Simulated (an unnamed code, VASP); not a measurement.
## TaCu3Se3O in two plane-wave programs

One calculation is typed for both programs; each brings its own data sets. How far apart do they land? The cell is invented: As first built, before any earlier steps moved the atoms or strained the cell (in the runner's words): O for S in the TaCu3Se3S structure of space group R3m. It may not be a known or stable phase. The cell is taken from a series of runs on this material, whose earlier steps may have relaxed, scaled, displaced or heated it; both programs get it as it stands.

Program: the unnamed code. Level of theory: plane waves, with VASP 6.6.1 beside it; LDA and r2SCAN. Results are calculated unless marked as measured.

### 1. The structure

It takes space group R3m (No. 160, trigonal). Conventional cell: a = 7.650 Å, b = 7.650 Å, c = 10.102 Å, α = 90.00°, β = 90.00°, γ = 120.00°. Nearest to Ta lie 1 O at 1.85 Å and 3 Se at 2.46 Å. Cu has 1 O at 2.22 Å and 3 Se at 2.43 to 2.48 Å nearest. Nearest to Se lie 3 Cu at 2.43 to 2.48 Å and 1 Ta at 2.46 Å. O has 1 Ta at 1.85 Å and 3 Cu at 2.22 Å nearest. It derives from TaCu3Se3S. As first built, before any earlier steps moved the atoms or strained the cell (in the runner's words): O for S in the TaCu3Se3S structure of space group R3m. Farther neighbours and most contacts between anions are not listed.

### 2. VASP: single point, LDA, pair 1

With cell and atoms fixed, the geometry can't cause a difference; cores, projectors, grids and the points listed under the comparison can.

Lines of VASP's logs that name or quote its potential files are left out.

Input file INCAR:

```
SYSTEM = TaCu3Se3O
PREC = Accurate
ENCUT = 520
EDIFF = 1E-06
NELM = 120
ISMEAR = 0
SIGMA = 0.01
LREAL = .FALSE.
ALGO = Normal
GGA = PW92
NBANDS = 42
LASPH = .TRUE.
LORBIT = 11
LWAVE = .FALSE.
LCHARG = .FALSE.
ISIF = 2
GGA_COMPAT = .FALSE.
EFERMI = MIDGAP
KPAR = 2
```

Input file POSCAR:

```
TaCu3Se3O
1.0
    5.5540867050      0.0000000000      0.0000000000
    0.2855022110      5.5467438750      0.0000000000
    0.2855022110      0.2711847810      5.5401106870
Ta Cu Se O
1 3 3 1
Direct
    0.0080445965      0.0080445965      0.0080445965
    0.0059878575      0.0059878575      0.5066333046
    0.5066333046      0.0059878575      0.0059878575
    0.0059878575      0.5066333046      0.0059878575
    0.7526769112      0.2772356020      0.7526769112
    0.2772356020      0.7526769112      0.7526769112
    0.7526769112      0.7526769112      0.2772356020
    0.1907559595      0.1907559595      0.1907559595
```

Input file KPOINTS:

```
Automatic mesh
0
Gamma
4 4 4
0 0 0
```

The projector-augmented-wave data sets are Ta_pv, Cu, Se and O (LDA family, release 64).

Started as:

```
$ mpirun -np 2 vasp_std
```

Numbers of over 12 decimals in the logs are rounded to 6 here.

Output:

```text
[banner, memory and clock lines left out]
running    2 mpi-ranks, on    1 nodes
 distrk:  each k-point on    1 cores,    2 groups
 distr:  one band on    1 cores,    1 groups

 POSCAR found type information on POSCAR TaCuSeO
 POSCAR found :  4 types and       8 ions
|                                                                             |
|               ----> ADVICE to this user running VASP <----                  |
|                                                                             |
|     You enforced a specific xc type in the INCAR file but a different       |
|     [... a line on the potential file left out ...]
|     I HOPE YOU KNOW WHAT YOU ARE DOING!                                     |
|                                                                             |

 LDA part: xc-table for (Slater(with rela. corr.)+PW92), standard interpolation
 POSCAR, INCAR and KPOINTS ok, starting setup
 FFT: planning ... GRIDC
 FFT: planning ... GRID_SOFT
 FFT: planning ... GRID
 WAVECAR not read
 entering main loop
       N       E                     dE             d eps       ncg     rms          rms(c)
DAV:   1     0.676501547565E+03    0.67650E+03   -0.29857E+04  1092   0.184E+03
DAV:   2     0.531952237427E+02   -0.62331E+03   -0.60135E+03  1126   0.434E+02
DAV:   3    -0.472785611606E+02   -0.10047E+03   -0.97776E+02  1598   0.192E+02
DAV:   4    -0.547233374705E+02   -0.74448E+01   -0.73561E+01  1752   0.564E+01
DAV:   5    -0.548284743510E+02   -0.10514E+00   -0.10464E+00  1760   0.796E+00    0.275E+01
DAV:   6    -0.530313453799E+02    0.17971E+01   -0.59990E+01  1504   0.129E+02    0.161E+01
DAV:   7    -0.496554031725E+02    0.33759E+01   -0.17543E+01  1590   0.109E+02    0.864E+00
DAV:   8    -0.499641271833E+02   -0.30872E+00   -0.51200E+00  1336   0.102E+01    0.355E+00
DAV:   9    -0.498439411976E+02    0.12019E+00   -0.34906E-01  1944   0.551E+00    0.114E+00
DAV:  10    -0.498302777883E+02    0.13663E-01   -0.16116E-01  1720   0.583E+00    0.387E-01
DAV:  11    -0.498311758075E+02   -0.89802E-03   -0.21205E-02  1614   0.115E+00    0.221E-01
DAV:  12    -0.498309048342E+02    0.27097E-03   -0.36096E-03  1776   0.119E+00    0.103E-01
DAV:  13    -0.498308347685E+02    0.70066E-04   -0.12707E-03  1760   0.531E-01    0.505E-02
DAV:  14    -0.498308267371E+02    0.80314E-05   -0.16812E-04  1728   0.151E-01    0.281E-02
DAV:  15    -0.498308290387E+02   -0.23016E-05   -0.41315E-05  1944   0.113E-01    0.118E-02
DAV:  16    -0.498308280714E+02    0.96728E-06   -0.10231E-05  1672   0.399E-02    0.228E-03
DAV:  17    -0.498308282082E+02   -0.13674E-06   -0.19744E-06   908   0.120E-02
   1 F= -.49830828E+02 E0= -.49830828E+02  d E =0.000000E+00
```

Parts of OUTCAR (step 2):

```text
ion  position               nearest neighbor table
   1  0.008  0.008  0.008-   8 1.85   7 2.46   5 2.46   6 2.46   2 2.77   3 2.77   4 2.77   2 2.79
                             3 2.79   4 2.79
   2  0.006  0.006  0.507-   8 2.22   6 2.43   5 2.43   7 2.48   1 2.77   1 2.79
   3  0.507  0.006  0.006-   8 2.22   7 2.43   5 2.43   6 2.48   1 2.77   1 2.79
   4  0.006  0.507  0.006-   8 2.22   6 2.43   7 2.43   5 2.48   1 2.77   1 2.79
   5  0.753  0.277  0.753-   3 2.43   2 2.43   1 2.46   4 2.48
   6  0.277  0.753  0.753-   4 2.43   2 2.43   1 2.46   3 2.48
   7  0.753  0.753  0.277-   3 2.43   4 2.43   1 2.46   2 2.48
   8  0.191  0.191  0.191-   1 1.85   2 2.22   4 2.22   3 2.22

  LATTYP: Found a trigonal (rhomboedric) cell.
 ALAT       =     5.5540867050
 COS(alpha) =     0.0514039888

 Subroutine GETGRP returns: Found  6 space group operations
 (whereof  6 operations were pure point group operations)

The static configuration has the point symmetry C_3v.

 Found     13 irreducible k-points:

   k-points           NKPTS =     13   k-points in BZ     NKDIM =     13   number of bands    NBANDS=     42

   dimension x,y,z NGX =    42 NGY =   42 NGZ =   42
   dimension x,y,z NGXF=    84 NGYF=   84 NGZF=   84

   ENCUT  =  520.0 eV  38.22 Ry    6.18 a.u.  10.33 10.33 10.33*2*pi/ulx,y,z

   NELECT =      68.0000    total number of electrons

 k-points in reciprocal lattice and weights: Automatic mesh
   0.00000000  0.00000000  0.00000000       0.016
   0.25000000  0.00000000  0.00000000       0.094
   0.50000000  0.00000000  0.00000000       0.047
   0.25000000  0.25000000  0.00000000       0.094
   0.50000000  0.25000000  0.00000000       0.188
  -0.25000000  0.25000000 -0.00000000       0.094
   0.50000000  0.50000000  0.00000000       0.047
   0.25000000  0.25000000  0.25000000       0.031
   0.50000000  0.25000000  0.25000000       0.094
  -0.25000000  0.25000000  0.25000000       0.094
   0.50000000  0.50000000  0.25000000       0.094
  -0.25000000  0.50000000  0.25000000       0.094
   0.50000000  0.50000000  0.50000000       0.016

 average (electrostatic) potential at core
       1 -40.8717       2 -68.7090       3 -68.7090       4 -68.7090       5 -61.6989
       6 -61.6989       7 -61.6989       8 -74.4462

 E-fermi :   3.2390

 k-point     1 :       0.0000    0.0000    0.0000
  band No.  band energies     occupation
    ...
     30       1.1362      2.00000
     31       1.3222      2.00000
     32       2.0399      2.00000
     33       2.0399      2.00000
     34       2.3226      2.00000
     35       3.7741      0.00000
     36       4.4870      0.00000
     37       4.5973      0.00000
     38       4.5973      0.00000
     39       5.1643      0.00000
    ...

 k-point     2 :       0.2500    0.0000    0.0000
  band No.  band energies     occupation
    ...
     30       1.1637      2.00000
     31       1.2788      2.00000
     32       1.7066      2.00000
     33       1.8779      2.00000
     34       2.1559      2.00000
     35       4.1106      0.00000
     36       4.8454      0.00000
     37       4.8775      0.00000
     38       5.0021      0.00000
     39       5.2657      0.00000
    ...

 k-point     3 :       0.5000    0.0000    0.0000
  band No.  band energies     occupation
    ...
     30       1.2422      2.00000
     31       1.3176      2.00000
     32       1.3652      2.00000
     33       1.6904      2.00000
     34       2.1026      2.00000
     35       4.1421      0.00000
     36       4.9748      0.00000
     37       5.1680      0.00000
     38       5.4388      0.00000
     39       5.7603      0.00000
    ...

  Total       -3.9021356     -3.9215102     -3.9381755      0.1882049      0.1702303      0.1792177
  in kB      -36.6305749    -36.8124502    -36.9688928      1.7667385      1.5980051      1.6823731
  external PRESSURE =     -36.8039726 kB  Pullay stress =       0.0000000 kB

  energy-cutoff  :      520.00
  volume of cell :      170.67
      direct lattice vectors                 reciprocal lattice vectors
     5.554086705  0.000000000  0.000000000     0.180047603 -0.009267417 -0.008824879
     0.285502211  5.546743875  0.000000000     0.000000000  0.180285952 -0.008824879
     0.285502211  0.271184781  5.540110687     0.000000000  0.000000000  0.180501809

 POSITION                                       TOTAL-FORCE (eV/Angst)
 -----------------------------------------------------------------------------------
      0.04927      0.04680      0.04457        -0.040526     -0.038493     -0.036655
      0.17961      0.17060      2.80680        -0.038713     -0.036772     -0.040490
      2.81730      0.03484      0.03317        -0.044174     -0.036490     -0.034748
      0.17961      2.81179      0.03317        -0.038713     -0.042240     -0.034748
      4.47448      1.74187      4.16991         0.130821     -0.112144      0.129899
      1.96957      4.37902      4.16991        -0.105271      0.136413      0.129899
      4.47448      4.25009      1.53592         0.130821      0.124261     -0.118360
      1.16840      1.10980      1.05681         0.005753      0.005465      0.005204
 -----------------------------------------------------------------------------------
    total drift:                                0.001616      0.001535      0.001462

  FREE ENERGIE OF THE ION-ELECTRON SYSTEM (eV)
  ---------------------------------------------------
  free  energy   TOTEN  =       -49.8308282082 eV

  energy  without entropy=      -49.8308282082  energy(sigma->0) =      -49.83082821

 total charge
# of ion       s       p       d       tot
------------------------------------------
    1        0.360   6.231   2.489   9.080
    2        0.372   0.336   9.259   9.967
    3        0.372   0.336   9.259   9.967
    4        0.372   0.336   9.259   9.967
    5        1.466   2.347   0.057   3.869
    6        1.466   2.347   0.057   3.869
    7        1.466   2.347   0.057   3.869
    8        1.570   3.365   0.000   4.935
--------------------------------------------------
tot          7.443  17.644  30.436  55.523

[... 3 further parts left out ...]
```

This run has no spin polarisation, so a moment on Cu, if there is one, isn't seen.

### 3. The unnamed code: single point, LDA, pair 1

The unnamed code runs on its default PAW (the set named soft_2) files.

The same cell, functional (in two slightly different forms) and mesh now go to the unnamed code, which takes its cutoff from its data sets.

Input file input.yaml:

```yaml
crystal:
  lattice:
    - [5.554086705, 0.0, 0.0]
    - [0.285502211, 5.546743875, 0.0]
    - [0.285502211, 0.271184781, 5.540110687]
  atoms:
    - { symbol: Ta, position: [0.0080445965, 0.0080445965, 0.0080445965] }
    - { symbol: Cu, position: [0.0059878575, 0.0059878575, 0.5066333046] }
    - { symbol: Cu, position: [0.5066333046, 0.0059878575, 0.0059878575] }
    - { symbol: Cu, position: [0.0059878575, 0.5066333046, 0.0059878575] }
    - { symbol: Se, position: [0.7526769112, 0.277235602, 0.7526769112] }
    - { symbol: Se, position: [0.277235602, 0.7526769112, 0.7526769112] }
    - { symbol: Se, position: [0.7526769112, 0.7526769112, 0.277235602] }
    - { symbol: O, position: [0.1907559595, 0.1907559595, 0.1907559595] }
kpoints:
  mp_grid: { grid: [4, 4, 4] }
scf:
  occupations: { method: fixed }
hamiltonian:
  xc: lda
output:
  eigenvalues: true
  transmission:
    leads: [[0, 0]]
    kpoints: [[0.0, 0.0], [-0.5, -0.5]]
    e_range: [-1.0, 2.02]
    de: 0.05
```

Started as:

```
$ dft run input.yaml --threads 2 --pin off --max-ram 4096MiB --backend cpu --events-out ev --progress --plain --runs-dir out
```

Output:

```text
Engine: dft, aarch64-unknown-linux-gnu
Pseudopotentials: kind: paw
Pseudopotential: Ta, paw, valence charge 13, recommended cutoff 420 eV (normal), Ta.paw
Pseudopotential: Cu, paw, valence charge 19, recommended cutoff 420 eV (normal), Cu.paw
Pseudopotential: Se, paw, valence charge 16, recommended cutoff 420 eV (normal), Se.paw
Pseudopotential: O, paw, valence charge 6, recommended cutoff 420 eV (normal), O.paw
Functional definition: SPW92
  exchange = slater_x
  correlation = pw_c
Crystal: 8 atoms, lattice volume = 170.675 Å³
Basis set: ecut = 420 eV, 3335 PW (Γ)
Bands: 75, of which v1, the nominal top of the filled ones, is band 62 counted from 1 (61 counted from 0)
Symmetry: 6 space group operations
Space group: R3m (ITA 160), of the structure as read, at distance tolerance 5.5e-5 Å
k-points: 13 of 64 (time reversal used)
Non-local potential: Ta, projectors of the file, l = 0: 3, l = 1: 2, l = 2: 2, l = 3: 1
Non-local potential: Cu, projectors of the file, l = 0: 3, l = 1: 2, l = 2: 3, l = 3: 1
Non-local potential: Se, projectors of the file, l = 0: 2, l = 1: 2, l = 2: 3, l = 3: 1
Non-local potential: O, projectors of the file, l = 0: 2, l = 1: 2, l = 2: 1
PAW form: soft (Blöchl's): semilocal exchange-correlation on the pseudo side does not see the compensation charge
PAW frozen core: Ta, regenerated for the run's functional, and the local potential with it (the file was generated under x = pbe(κ = 0.804, μ = 0.219515), c = pbe(β = 0.066725))
PAW frozen core: Cu, regenerated for the run's functional, and the local potential with it (the file was generated under x = pbe(κ = 0.804, μ = 0.219515), c = pbe(β = 0.066725))
PAW frozen core: Se, regenerated for the run's functional, and the local potential with it (the file was generated under x = pbe(κ = 0.804, μ = 0.219515), c = pbe(β = 0.066725))
PAW frozen core: O, regenerated for the run's functional, and the local potential with it (the file was generated under x = pbe(κ = 0.804, μ = 0.219515), c = pbe(β = 0.066725))
PAW one-centre angular grid: Ta, 590 points (default); XC on 64 Gauss nodes
PAW one-centre angular grid: Cu, 590 points (default); XC on 64 Gauss nodes
PAW one-centre angular grid: Se, 590 points (default); XC on 64 Gauss nodes
PAW one-centre angular grid: O, 110 points (default); XC on 64 Gauss nodes
Initial density: superposition of atomic densities (neutral atoms: chi_scale 0, normalization atom), corrected by the library's trained network
Initial wavefunctions: pseudopotential atomic-orbital guess
Functional: x = slater, c = lda
SCF iter   1: F=—  HF=-46056.955789 eV  |F-HF|=—  |Δ(HF+E_count)|=         —  Δρ=1.35e-2  dr2=2.13e-1  ethr=1.77e-3  ⟨swp⟩=5.0  Hψ=3111  notcnv=0  defer=137
preconditioner: auto → Resta (q_TF=auto, 2.587 Å⁻¹)  ε∞=7.6  [insulator: Δε(μ)=0.971 eV  Ē_g=8.729 eV  n_scr=56 (ndim 8)  ℏωp=22.4 eV  f_vac=0.207  ε∞_Penn≈7.6]
SCF iter   2: F=—  HF=-46056.944049 eV  |F-HF|=—  |Δ(HF+E_count)|=   1.17e-2  Δρ=1.00e-2  dr2=1.31e-1  ethr=1.72e-4  ⟨swp⟩=2.2  Hψ=1933  notcnv=0  defer=136
SCF iter   3: F=—  HF=-46056.915750 eV  |F-HF|=—  |Δ(HF+E_count)|=   2.83e-2  Δρ=3.35e-3  dr2=9.12e-3  ethr=1.06e-4  ⟨swp⟩=2.0  Hψ=1244  notcnv=0  defer=139
SCF iter   4: F=—  HF=-46056.914283 eV  |F-HF|=—  |Δ(HF+E_count)|=   1.47e-3  Δρ=1.32e-3  dr2=2.52e-3  ethr=7.35e-6  ⟨swp⟩=2.0  Hψ=1315  notcnv=0  defer=143
SCF iter   5: F=—  HF=-46056.913726 eV  |F-HF|=—  |Δ(HF+E_count)|=   5.57e-4  Δρ=2.48e-4  dr2=1.37e-4  ethr=2.03e-6  ⟨swp⟩=2.0  Hψ=1278  notcnv=0  defer=143
SCF iter   6: F=—  HF=-46056.913696 eV  |F-HF|=—  |Δ(HF+E_count)|=   3.06e-5  Δρ=1.03e-4  dr2=3.09e-5  ethr=1.10e-7  ⟨swp⟩=2.1  Hψ=1179  notcnv=0  defer=78
SCF iter   7: F=—  HF=-46056.913697 eV  |F-HF|=—  |Δ(HF+E_count)|=   1.52e-6  Δρ=4.42e-5  dr2=5.01e-6  ethr=2.49e-8  ⟨swp⟩=2.7  Hψ=1455  notcnv=0  defer=78
SCF iter   8: F=—  HF=-46056.913698 eV  |F-HF|=—  |Δ(HF+E_count)|=   9.57e-7  Δρ=1.77e-5  dr2=9.53e-7  ethr=4.04e-9  ⟨swp⟩=2.0  Hψ=1222  notcnv=0  defer=78
SCF iter   9: F=—  HF=-46056.913698 eV  |F-HF|=—  |Δ(HF+E_count)|=   8.21e-8  Δρ=8.45e-6  dr2=1.54e-7  ethr=7.69e-10  ⟨swp⟩=2.0  Hψ=1233  notcnv=0  defer=78
SCF iter  10: F=-46056.913698 eV  HF=-46056.913698 eV  |F-HF|=3.78e-9  |Δ(HF+E_count)|=   2.87e-8  Δρ=2.37e-6  dr2=1.82e-8  ethr=8.06e-11  ⟨swp⟩=9.5  Hψ=3173  notcnv=0
SCF 1 converged in 10 iterations: F = -46056.913698 eV  dr2 = 1.82e-8
  greatest PAW one-centre occupation: 1.000 electrons in one spin orbital (limit 2), on the Ta atom at site 0 (counted from 0), in its partial waves of l = 0
transmission: 9 of 18 steps passed
transmission: 18 of 18 steps passed
SCF converged after 10 iterations
Free energy (F): -46056.913698 eV
Harris-Foulkes:  -46056.913698 eV  (|F-HF|=3.78e-9)
Internal energy: -46056.913698 eV  (E = F + TS)
E sigma→0 (E₀):  -46056.913698 eV
Fermi energy:    7.955502 eV
--- Per-component energies (eV) ---
  E_band       = -2973.475578
  E_kinetic    = 1795.854846
  E_local      = -27504.035366  (includes V_loc(G=0)·N_el)
  E_nonlocal   = -488.695641
  E_hartree    = 12532.023045
  E_xc         = -861.755024
  E_vxc        = -932.050629  (∫ρ·V_xc dr)
  E_paw        = -18577.447005  (= ΣΔE_a)
  E_vpaw       = -908.610339  (= ΣTr[D̂ρ^β])
  E_aug_tail   = 0.001346  (compensation charges beyond the density's cutoff)
  E_ewald      = -12961.216791
  E_core_change = 8.356891  (= ΣΔE_core)
  E_smearing   = -0.000000  (= −TS)
  E_closure    = 0.000000  (closes the sum)
  Σ components = -46056.913698   (vs F -46056.913698, Δ=0.00e0)
--- Band table (eV; the first three rows and the last of 13) ---
  k-point 0: bands = [... 58 lower, 6.5783, 7.3076, 7.3076, 7.5827, 8.9801, 9.7274, 9.8465, 9.8465, ... 9 higher]
  k-point 1: bands = [... 58 lower, 6.5422, 6.9719, 7.1423, 7.4156, 9.3485, 10.0829, 10.1297, 10.2416, ... 9 higher]
  k-point 2: bands = [... 58 lower, 6.5842, 6.6352, 6.9520, 7.3605, 9.3927, 10.2203, 10.4234, 10.6823, ... 9 higher]
  k-point 12: bands = [... 58 lower, 6.1633, 7.6802, 7.6802, 7.9555, 10.0086, 10.0086, 10.1019, 10.9479, ... 9 higher]
--- Transmission ---
  basis      : 273 plane waves across, 9 finite elements along
  points     : 2, as listed
  energies   : 61 from -1.000000 to 2.000000 eV about the Fermi level, 0.050000 eV apart; the leads are filled to 0.512306 eV, and channels, transmission and decay are at 0.500000 eV
  crystal 0  : Cu3Se3Ta1O1, at the sites [0, 0], period 5.5401 Å: whole cells are its period
    offset         : up to 0.0000 Å between an atom of the period and one for which it stands
    channels       : 0.000000e0 a spin
    conductance    : none, the energies end too early or step too widely for 300 K: set another output.transmission.e_range or a lower de, or, where they end at an eighth of basis.ecutwfc, a higher one
    slowest decay  : 0.1690 /Å at (0.0000, 0.0000)
```

Elapsed: 91 s, on 2 threads of Arm Neoverse V2, shared host; peak memory 1 GiB.

### 4. Comparison

Known differences besides the potentials themselves: fixed occupations in the unnamed code, narrow Gaussian smearing in VASP; the data sets hold 124 valence electrons in the unnamed code (on its default PAW (the set named soft_2) files) and 68 in VASP; the cutoff is 420 eV in the unnamed code and 520 eV in VASP; VASP's log shows a relativistic correction to its local exchange, the unnamed code's none. Total energies have different zeros and are not compared.

The two programs side by side:

```csv
quantity,unnamed code,VASP,difference
gap on the k mesh (eV),1.025,1.070,-0.046
```

A gap on the mesh is an upper bound, since the band edges may lie between its points; neither run holds spin-orbit coupling, which can move the band edges of a compound of Ta.

(Part 1 of 2 ends here.)

[Lines on the potential files, build, host, timing and source positions are cut from VASP's logs without a mark.]

[Logs are printed without paths, hosts, clocks, repeated set-up lines and the standing remarks that a program may print on its own settings, such as how far it seeks lower states.]

[Hosts, paths, dates, database ids (printed as entryN), source tags and the programs' standing remarks are cut or masked in the printed files.]

[VASP runs that did not converge can be left out without a line of their own.]
